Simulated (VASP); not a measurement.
The cell holds one Ni$_{3}$Si (L1_2) (100) slab, with vacuum along c, ions free to move until forces fall under 0.03 eV/Å, no reconstruction beyond this cell, dipole correction on.

Here is the system:

```
Ni3Si
1.0
    3.50585     0.00000     0.00000
    0.00000     3.50585     0.00000
    0.00000     0.00000    25.49978
Si Ni
3 9
Direct
  0.00000   0.00000   0.33391
  0.00000   0.00000   0.46891
  0.00000   0.00000   0.60611
  0.50000   0.50000   0.32478
  0.00000   0.50000   0.39586
  0.50000   0.00000   0.39586
  0.50000   0.50000   0.46408
  0.00000   0.50000   0.53441
  0.50000   0.00000   0.53441
  0.50000   0.50000   0.60289
  0.00000   0.50000   0.66939
  0.50000   0.00000   0.66939
```

Level of theory: PBE GGA, VASP's PBE PAW potentials (set 64) (plane waves; VASP 6.6.1). Numerical set-up: 400 eV cut-off, 8×8×1 Γ-centred mesh, first-order Methfessel-Paxton smearing of 0.10 eV, potentials Si Ni.

Slab and bulk use different k-meshes, so the surface energy is good to a few per cent at best.

```json
{
 "surface energy (mean of the two faces)": "2.34 J/m²",
 "work_function": "4.97 eV at the top face and 4.29 eV at the bottom face",
 "band gap (on the k-mesh)": "none (metal, semimetal or under 0.01 eV)"
}
```

The cell is a thin slab with vacuum, built from Ni3Si (L1_2): (100) face. The run is not spin-polarised, so no magnetic state was tried.
